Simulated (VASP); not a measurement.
Calculation: PBE0 hybrid, VASP's PBE PAW potentials (set 64) (plane waves; VASP).

The input files of a VASP run:

### POSCAR
```
Li2S
1
    0.0000000000     2.8938580000     2.8938580000
    2.8938580000     0.0000000000     2.8938580000
    2.8938580000     2.8938580000     0.0000000000
Li S
2 1
Direct
  0.7500000000   0.7500000000   0.7500000000
  0.2500000000   0.2500000000   0.2500000000
  0.0000000000   0.0000000000   0.0000000000
```

**KPOINTS**
```
Automatic mesh
0
Gamma
7 7 7
0 0 0
```

### INCAR
```
AEXX  =  0.25
ALGO  =  Normal
EDIFF  =  1E-6
ENCUT  =  400
GGA  =  PE
HFRCUT  =  -1
ISIF  =  2
ISMEAR  =  -1
ISYM  =  3
LASPH  =  .TRUE.
LCHARG  =  .FALSE.
LHFCALC  =  .TRUE.
LREAL  =  .FALSE.
LWAVE  =  .FALSE.
NELM  =  100
PREC  =  Accurate
PRECFOCK  =  Fast
SIGMA  =  0.01
SYSTEM  =  Li2S
```

POTCAR, in this order: Li_sv S (PBE.64 set). Program: vasp_std.

What VASP printed:

### OUTCAR
```
 ion  position               nearest neighbor table
   1  0.750  0.750  0.750-   3 2.51   3 2.51   3 2.51   3 2.51
   2  0.250  0.250  0.250-   3 2.51   3 2.51   3 2.51   3 2.51
   3  0.000  0.000  0.000-   1 2.51   1 2.51   1 2.51   1 2.51   2 2.51   2 2.51   2 2.51   2 2.51
  LATTYP: Found a face centered cubic cell.
 ALAT       =     5.7877160000
 Subroutine PRICEL returns:
 Original cell was already a primitive cell.
 Subroutine GETGRP returns: Found 48 space group operations
The static configuration has the point symmetry O_h .
The dynamic configuration has the point symmetry O_h .
 Subroutine INISYM returns: Found 48 space group operations
 Subroutine IBZKPT returns following result:
 Found     20 irreducible k-points:

 Following reciprocal coordinates:
            Coordinates               Weight
  0.000000  0.000000  0.000000      1.000000
  0.142857  0.000000  0.000000      8.000000
  0.285714  0.000000  0.000000      8.000000
  0.428571  0.000000  0.000000      8.000000
  0.142857  0.142857  0.000000      6.000000
  0.285714  0.142857  0.000000     24.000000
  0.428571  0.142857  0.000000     24.000000
 -0.428571  0.142857  0.000000     24.000000
 -0.285714  0.142857  0.000000     24.000000
 -0.142857  0.142857  0.000000     12.000000
  0.285714  0.285714  0.000000      6.000000
  0.428571  0.285714  0.000000     24.000000
 -0.428571  0.285714  0.000000     24.000000
 -0.285714  0.285714  0.000000     12.000000
  0.428571  0.428571  0.000000      6.000000
 -0.428571  0.428571  0.000000     12.000000
  0.428571  0.285714  0.142857     24.000000
 -0.428571  0.285714  0.142857     48.000000
 -0.428571  0.428571  0.142857     24.000000
 -0.285714  0.428571  0.142857     24.000000
 Subroutine IBZKPT_HF returns following result:
   k-points           NKPTS =     20   k-points in BZ     NKDIM =    343   number of bands    NBANDS=     10
   number of dos      NEDOS =    301   number of ions     NIONS =      3
...
```

File OSZICAR:
```
       N       E                     dE             d eps       ncg     rms          rms(c)
DAV:   1    -0.124121567854E+03   -0.12412E+03   -0.49642E+03   408   0.985E+02
DAV:   2    -0.165301833918E+03   -0.41180E+02   -0.40013E+02   502   0.178E+02
DAV:   3    -0.170875077105E+03   -0.55732E+01   -0.55584E+01   672   0.542E+01
DAV:   4    -0.171227125134E+03   -0.35205E+00   -0.35180E+00   596   0.133E+01
DAV:   5    -0.149038962172E+02    0.15632E+03   -0.14976E+00   444   0.972E+00    0.419E+00
DAV:   6    -0.144382259744E+02    0.46567E+00   -0.13306E+00   434   0.607E+00    0.387E+00
DAV:   7    -0.144520550871E+02   -0.13829E-01   -0.36157E-01   506   0.327E+00    0.321E+00
DAV:   8    -0.144606407285E+02   -0.85856E-02   -0.34602E-02   568   0.115E+00    0.204E+00
DAV:   9    -0.144594462542E+02    0.11945E-02   -0.28886E-03   538   0.441E-01    0.982E-01
DAV:  10    -0.144597566796E+02   -0.31043E-03   -0.16494E-03   472   0.272E-01    0.409E-01
DAV:  11    -0.144603225593E+02   -0.56588E-03   -0.43511E-04   522   0.154E-01    0.167E-01
DAV:  12    -0.144606760054E+02   -0.35345E-03   -0.11050E-04   508   0.883E-02    0.936E-02
DAV:  13    -0.144608831387E+02   -0.20713E-03   -0.62387E-05   494   0.604E-02    0.645E-02
DAV:  14    -0.144610022202E+02   -0.11908E-03   -0.36463E-05   498   0.424E-02    0.487E-02
DAV:  15    -0.144610677808E+02   -0.65561E-04   -0.18308E-05   482   0.292E-02    0.373E-02
DAV:  16    -0.144611025638E+02   -0.34783E-04   -0.91258E-06   478   0.200E-02    0.282E-02
DAV:  17    -0.144611206818E+02   -0.18118E-04   -0.46374E-06   462   0.139E-02    0.208E-02
DAV:  18    -0.144611299972E+02   -0.93154E-05   -0.24043E-06   464   0.980E-03    0.150E-02
DAV:  19    -0.144611347586E+02   -0.47615E-05   -0.12429E-06   440   0.691E-03    0.106E-02
DAV:  20    -0.144611371710E+02   -0.24124E-05   -0.64161E-07   408   0.488E-03    0.737E-03
DAV:  21    -0.144611383883E+02   -0.12173E-05   -0.32926E-07   380   0.345E-03    0.508E-03
DAV:  22    -0.144611389970E+02   -0.60867E-06   -0.16734E-07   346   0.244E-03
   1 F= -.14461139E+02 E0= -.14461139E+02  d E =0.000000E+00
```

File OUTCAR:
```
------------------------ aborting loop because EDIFF is reached ----------------------------------------
  FORCE on cell =-STRESS in cart. coord.  units (eV):
  Direction    XX          YY          ZZ          XY          YZ          ZX
  --------------------------------------------------------------------------------------
  Total       -1.2530436     -1.2530436     -1.2530436      0.0000000     -0.0000000      0.0000000
  in kB      -41.4204789    -41.4204789    -41.4204789      0.0000000     -0.0000000      0.0000000
  external PRESSURE =     -41.4204789 kB  Pullay stress =       0.0000000 kB
  volume of cell :       48.47
      direct lattice vectors                 reciprocal lattice vectors
     0.000000000  2.893858000  2.893858000    -0.172779729  0.172779729  0.172779729
     2.893858000  0.000000000  2.893858000     0.172779729 -0.172779729  0.172779729
     2.893858000  2.893858000  0.000000000     0.172779729  0.172779729 -0.172779729
 POSITION                                       TOTAL-FORCE (eV/Angst)
 -----------------------------------------------------------------------------------
      4.34079      4.34079      4.34079        -0.000000     -0.000000     -0.000000
      1.44693      1.44693      1.44693         0.000000      0.000000      0.000000
      0.00000      0.00000      0.00000         0.000000      0.000000     -0.000000
 -----------------------------------------------------------------------------------
    total drift:                                0.000000     -0.000000      0.000000
  FREE ENERGIE OF THE ION-ELECTRON SYSTEM (eV)
  ---------------------------------------------------
  free  energy   TOTEN  =       -14.4611389970 eV

  energy  without entropy=      -14.4611389970  energy(sigma->0) =      -14.46113900

  exchange ACFDT corr.  =         0.00000000  see jH, gK, PRB 81, 115126
```
(Selected blocks of OUTCAR.)

At this cut-off the stress carries a Pulay error, which pulls relaxed volumes low.

The structure comes from a computed database's Li2S entry; how it stands against other phases isn't given here. The cell was not relaxed at this level.
